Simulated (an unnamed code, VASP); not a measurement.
# Cross-check of GaN between VASP and the unnamed code

Aim: how closely do two programs agree when they are given the same cell, functional and k mesh? The cell is taken from a series of runs on this material, whose earlier steps may have relaxed, scaled, displaced or heated it; both programs get it as it stands.

Main program and level: unnamed code; plane waves, with VASP 6.6.1 beside it; r2SCAN.

### Step 1. Starting point

It takes space group F-43m (No. 216, cubic). Conventional cell: a = 4.511 Å, b = 4.511 Å, c = 4.511 Å, α = 90.00°, β = 90.00°, γ = 90.00°. Nearest to Ga lie 4 N at 1.95 Å. Nearest to N lie 4 Ga at 1.95 Å. Farther neighbours and most contacts between anions are not listed.

Coordinates:

```
Ga N
1.0
     0.00000    2.25567    2.25567
     2.25567    0.00000    2.25567
     2.25567    2.25567    0.00000
Ga N
1 1
Direct
  0.00000 0.00000 0.00000
  0.75000 0.75000 0.75000
```

### Step 2. The unnamed code: relaxation of cell and atoms, r2SCAN

The unnamed code runs on its PAW soft_1 files.

The relaxed volume is the usual yardstick between codes: in a stiff, nearly cubic crystal its relative difference is about their pressure difference at one cell divided by the bulk modulus.

input.yaml

```yaml
crystal:
  lattice:
    - [0.0, 2.25567063, 2.25567063]
    - [2.25567063, 0.0, 2.25567063]
    - [2.25567063, 2.25567063, 0.0]
  atoms:
    - { symbol: Ga, position: [0.0, 0.0, 0.0] }
    - { symbol: "N", position: [0.75, 0.75, 0.75] }
kpoints:
  mp_grid: { grid: [13, 13, 13] }
scf:
  occupations: { method: fermi_dirac, width: 0.02 }
hamiltonian:
  xc: r2scan
  pseudopotentials: { kind: paw, paw: { folder: soft_1 } }
basis:
  ecutwfc: 600
output:
  forces: true
  stress: true
  write_density: true
  write_potential: true
  elf: true
  volumetric_format: npy
relax:
  f_tol: 0.005
  max_steps: 70
  cell: { stress_tol: 0.02, p_target: 0 }
```

Launch:

```sh
$ dft run input.yaml --threads 4 --pin off --max-ram 10240MiB --backend cpu --events-out ev --progress --plain --runs-dir out
```

Numbers of over 12 decimals in the logs are rounded to 6 here.

The program printed:

```text
Engine: dft, aarch64-unknown-linux-gnu
Pseudopotentials: kind: paw
Pseudopotential: Ga, paw, valence charge 13, recommended cutoff 500 eV (meta_gga), soft_1/Ga.paw
Pseudopotential: N, paw, valence charge 5, recommended cutoff 500 eV (meta_gga), soft_1/N.paw
Functional definition: r2SCAN
  parameter k0 = 0.174
  parameter k1 = 0.065
  parameter a1 = 4.9479
  exchange = r2scan_x(k0 = k0, k1 = k1, a1 = a1)
  correlation = r2scan_c
Crystal: 2 atoms, lattice volume = 22.954 Å³
Basis set: ecut = 600 eV, 749 PW (Γ), exchange–correlation on 108×108×108 points (64 copies of the dense FFT grid, shifted against one another)
Bands: 13, of which v1, the nominal top of the filled ones, is band 9 counted from 1 (8 counted from 0)
Symmetry: 24 space group operations
Space group: F-43m (ITA 216), of the structure as read, at distance tolerance 2.8e-5 Å
k-points: 84 of 2197 (time reversal used)
Non-local potential: Ga, projectors of the file, l = 0: 2, l = 1: 2, l = 2: 3, l = 3: 1
Non-local potential: N, projectors of the file, l = 0: 2, l = 1: 2, l = 2: 1
PAW form: soft (Blöchl's): semilocal exchange-correlation on the pseudo side does not see the compensation charge
PAW frozen core: Ga, regenerated for the run's functional (the file was generated under x = pbe(κ = 0.804, μ = 0.219515), c = pbe(β = 0.066725))
PAW frozen core: N, regenerated for the run's functional (the file was generated under x = pbe(κ = 0.804, μ = 0.219515), c = pbe(β = 0.066725))
PAW one-centre angular grid: Ga, 590 points (default); XC on 160 Gauss nodes
PAW one-centre angular grid: N, 302 points (default); XC on 160 Gauss nodes
Initial density: superposition of atomic densities (chi_scale 0.1, normalization cell, long waves kept (reshape's long-wave potential 0.00 eV rms))
Initial wavefunctions: pseudopotential atomic-orbital guess
Functional: x = r2scan, c = r2scan; τ floored in thin density (d = 2e-4 eV/Å³)
SCF iter   1: F=—  HF=-4176.845965 eV  |F-HF|=—  |Δ(HF+E_count)|=         —  Δρ=1.15e-1  dr2=2.43e0  dr2_τ=2.77e-1  ethr=3.10e-3  ⟨swp⟩=4.8  Hψ=5527  notcnv=0
preconditioner: auto → none  [insulator: Δε(μ)=2.680 eV  Ē_g=20.172 eV  σ=0.020 eV  W_gap=1.00  n_scr=8 (ndim 8)  ℏωp=32.9 eV  f_vac=0.000  D(μ)=0.00/eV (n_scr^D=0)  ε∞_Penn≈3.7]
SCF iter   2: F=—  HF=-4176.409827 eV  |F-HF|=—  |Δ(HF+E_count)|=   4.36e-1  Δρ=5.47e-2  dr2=3.32e-1  dr2_τ=9.29e-2  ethr=3.10e-3  ⟨swp⟩=2.4  Hψ=2891  notcnv=0
SCF iter   3: F=—  HF=-4176.380884 eV  |F-HF|=—  |Δ(HF+E_count)|=   2.89e-2  Δρ=2.08e-2  dr2=5.27e-2  dr2_τ=4.88e-3  ethr=1.84e-3  ⟨swp⟩=2.0  Hψ=1676  notcnv=0
SCF iter   4: F=—  HF=-4176.382590 eV  |F-HF|=—  |Δ(HF+E_count)|=   1.71e-3  Δρ=1.34e-2  dr2=1.73e-2  dr2_τ=2.36e-4  ethr=2.93e-4  ⟨swp⟩=2.0  Hψ=2295  notcnv=0
SCF iter   5: F=—  HF=-4176.377844 eV  |F-HF|=—  |Δ(HF+E_count)|=   4.75e-3  Δρ=2.80e-3  dr2=7.12e-4  dr2_τ=1.62e-5  ethr=9.60e-5  ⟨swp⟩=2.0  Hψ=2109  notcnv=0
SCF iter   6: F=—  HF=-4176.377712 eV  |F-HF|=—  |Δ(HF+E_count)|=   1.31e-4  Δρ=4.10e-4  dr2=1.51e-5  dr2_τ=2.46e-7  ethr=3.95e-6  ⟨swp⟩=2.0  Hψ=2091  notcnv=0
SCF iter   7: F=—  HF=-4176.377715 eV  |F-HF|=—  |Δ(HF+E_count)|=   2.38e-6  Δρ=3.33e-5  dr2=1.85e-7  dr2_τ=1.91e-9  ethr=8.40e-8  ⟨swp⟩=2.1  Hψ=1626  notcnv=0
SCF iter   8: F=-4176.377715 eV  HF=-4176.377715 eV  |F-HF|=3.98e-10  |Δ(HF+E_count)|=   3.71e-8  Δρ=3.29e-6  dr2=1.68e-9  dr2_τ=1.60e-11  ethr=5.56e-10  ⟨swp⟩=7.6  Hψ=5639  notcnv=0
SCF 1 converged in 8 iterations: F = -4176.377715 eV  dr2 = 1.68e-9
  greatest PAW one-centre occupation: 0.994 electrons in one spin orbital (limit 2), on the Ga atom at site 0 (counted from 0), in its partial waves of l = 2
relax step   1: F+E_penalty+E_count = -4176.37771485 eV  Δ(F+E_penalty+E_count) = +0.000e0 eV  max|allowed force component| = 1.330e-17 eV/Å  Δτ_max = 0.0000 Å  P = -1.708 GPa  Ω = 22.954 Å³  (8 SCF iters, dr2 threshold 1.00e-7 eV, accepted)
[...]
relax step   2: F+E_penalty+E_count = -4176.37867154 eV  Δ(F+E_penalty+E_count) = -9.567e-4 eV  max|allowed force component| = 3.701e-17 eV/Å  Δτ_max = 0.0000 Å  P = -0.668 GPa  Ω = 22.829 Å³  energy of the carried Pulay correction = +3.011e-5 eV  (5 SCF iters, dr2 threshold 2.00e-7 eV, accepted)
[...]
relax step   3: F+E_penalty+E_count = -4176.37885465 eV  Δ(F+E_penalty+E_count) = -1.831e-4 eV  max|allowed force component| = 2.082e-17 eV/Å  Δτ_max = 0.0000 Å  P = +0.011 GPa  Ω = 22.750 Å³  energy of the carried Pulay correction = +4.935e-5 eV  (4 SCF iters, dr2 threshold 2.00e-7 eV, accepted)
[...]
relax step   4: F+E_penalty+E_count = -4176.37880430 eV  Δ(F+E_penalty+E_count) = +5.035e-5 eV  max|allowed force component| = 1.561e-17 eV/Å  Δτ_max = 0.0000 Å  P = +0.008 GPa  Ω = 22.750 Å³  stress off target by 7.99e-3 GPa  SCF on the basis re-selected at this cell (its energy is not comparable with the rows above)  (5 SCF iters)
basis re-selected at this cell: Δ(F+E_penalty+E_count) = +5.035e-5 eV, ΔP = -0.003 GPa vs the last step (what re-selecting the basis moved, of the pressure what is left beyond the Pulay correction that the steps carried, after the strain that the cell walked since its last selection, with what the two solves' SCF thresholds leave and, on support functions, any second-order correction that the steps lacked; it is no m [...]
SCF converged after 5 iterations
Free energy (F): -4176.378804 eV
Harris-Foulkes:  -4176.378804 eV  (|F-HF|=3.64e-12)
Internal energy: -4176.378804 eV  (E = F + TS)
E sigma→0 (E₀):  -4176.378804 eV
Fermi energy:    10.549599 eV
--- Per-component energies (eV) ---
  E_band       = -15.157378
  E_kinetic    = 240.450139
  E_local      = -1412.489136  (includes V_loc(G=0)·N_el)
  E_nonlocal   = -52.892597
  E_hartree    = 897.307710
  E_xc         = -115.858973
  E_vxc        = -140.035686  (∫ρ·V_xc dr)
  E_paw        = -2141.579732  (= ΣΔE_a)
  E_vpaw       = -452.445424  (= ΣTr[D̂ρ^β])
  E_aug_tail   = 0.000004  (compensation charges beyond the density's cutoff)
  E_vtau       = 7.639913  (kinetic-family band-sum trace: ∫τ·v_τ [+ j·A + Jᵃ·Aᵃ] dr)
  E_ewald      = -1590.633590
  E_core_change = -0.682630  (= ΣΔE_core)
  E_smearing   = -0.000000  (= −TS)
  E_closure    = 0.000000  (closes the sum)
  Σ components = -4176.378804   (vs F -4176.378804, Δ=0.00e0)
--- Forces (eV/Å), atoms counted from 1 ---
  atom   1  Ga     0.00000000    -0.00000000    -0.00000000
  atom   2  N      0.00000000     0.00000000    -0.00000000
  max |Σ_I F_I| component: 8.33e-17 eV/Å
--- Stress (GPa, compression-positive) ---
        0.007992      -0.000000      -0.000000
       -0.000000       0.007992       0.000000
        0.000000       0.000000       0.007992
  P = ⅓ Tr σ = 0.0080 GPa (0.080 kbar)
--- Band table (eV; the first three rows and the last of 84) ---
  k-point 0: bands = [... 5 lower, -4.0831, 9.4512, 9.4512, 9.4512, 11.6209, 20.5193, 20.5193, 20.5193]
  k-point 1: bands = [... 5 lower, -4.0839, 8.7352, 9.3847, 9.3847, 12.1941, 20.1992, 20.6262, 20.6262]
  k-point 2: bands = [... 5 lower, -4.0845, 7.3819, 9.2074, 9.2074, 13.1167, 19.5659, 20.8539, 20.8539]
  k-point 83: bands = [... 5 lower, -2.3072, 3.6494, 5.4605, 6.0626, 16.1676, 18.5424, 20.3024, 21.6651]
--- Relaxed structure (3 steps of the walk, 3 accepted, 1 SCFs on fresh bases) ---
  F+E_penalty+E_count = -4176.37880430 eV   max|allowed force component| = 1.561e-17 eV/Å   (the final SCF, on the basis selected at the relaxed cell)
  cell:  # Å, volume = 22.7499 Å³
    - [0, 2.248969, 2.248969]
    - [2.248969, 0, 2.248969]
    - [2.248969, 2.248969, 0]
  atoms:
    - { symbol: Ga, position: [0, 0, 0] }
    - { symbol: N, position: [0.75, 0.75, 0.75] }
```

Together with a second run for the bands and any earlier pass of the relaxation (not shown), it took 12 s on 4 threads of Arm Neoverse V1, shared host.

In the SCF lines HF is the Harris–Foulkes energy and dr2 the Hartree energy of the density residual, in eV; the loop may stop once dr2 is under the threshold and the program's other checks hold. Hψ counts applications of the Hamiltonian.

(Continued in part 2 of 2.)

[Lines on the potential files, build, host, timing and source positions are cut from VASP's logs without a mark.]

[Logs are printed without paths, hosts, clocks, repeated set-up lines and the standing remarks that a program may print on its own settings, such as how far it seeks lower states.]

[Hosts, paths, dates, database ids (printed as entryN), source tags and the programs' standing remarks are cut or masked in the printed files.]

[VASP runs that did not converge can be left out without a line of their own.]
